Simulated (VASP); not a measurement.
A convergence study with VASP on ZnCu2SnS4 (space group no. 82 when undisturbed): a few settings are varied, all else stays as given below, so the limit is that of these other settings. One atom is moved off its site, so that forces are finite.

```
Cu2SnZnS4
1.0
   -2.69162     2.69162     5.38415
    2.69162    -2.69162     5.38415
    2.69162     2.69162    -5.38415
Zn Cu Sn S
1 2 1 4
Direct
  0.75464   0.25464   0.50000
  0.00000   0.00000   0.00000
  0.25000   0.75000   0.50000
  0.50000   0.50000   0.00000
  0.36432   0.37124   0.47758
  0.62876   0.10634   0.99308
  0.89366   0.88674   0.52242
  0.11326   0.63568   0.00692
```

Level of theory: LDA (Ceperley-Alder, Perdew-Zunger), VASP's LDA PAW potentials (set 64) (plane waves; VASP). The last row used: 300 eV cut-off, 11×11×11 Γ-centred mesh shifted by (0.5, 0.5, 0.5), Gaussian smearing of 0.20 eV, potentials Zn Cu Sn_d S.

Unless said otherwise, spin-orbit coupling is left out, though it shifts the bands of the heavy elements here. Gaps are read on the run's mesh. All meshes here are shifted off Γ, where the band edges of this compound lie, so the listed gaps are too wide and still falling at the last row.

```
setting        E (eV/atom)  pressure (GPa)  largest force (eV/Å)  gap on the mesh (eV)  irreducible k-points
-------------  -----------  --------------  --------------------  --------------------  --------------------
2×2×2 mesh         -4.7943           -2.99                 0.292                 1.347                     4
3×3×3 mesh         -4.7969           -3.22                 0.293                 1.111                    10
4×4×4 mesh         -4.7968           -3.22                 0.294                 0.853                    22
5×5×5 mesh         -4.7967           -3.20                 0.294                 0.700                    39
6×6×6 mesh         -4.7967           -3.21                 0.294                 0.601                    66
7×7×7 mesh         -4.7966           -3.22                 0.294                 0.526                   100
8×8×8 mesh         -4.7966           -3.21                 0.294                 0.471                   148
9×9×9 mesh         -4.7967           -3.22                 0.294                 0.429                   205
11×11×11 mesh      -4.7966           -3.23                 0.294                 0.372                   366
```

Left out are rungs that failed or repeat a setting and relaxations that didn't move; long series are thinned to 24 rows.

The structure comes from a computed database's ZnCu2SnS4 entry (space group no. 82). The cell was not relaxed at this level, it is distorted from the ideal structure.
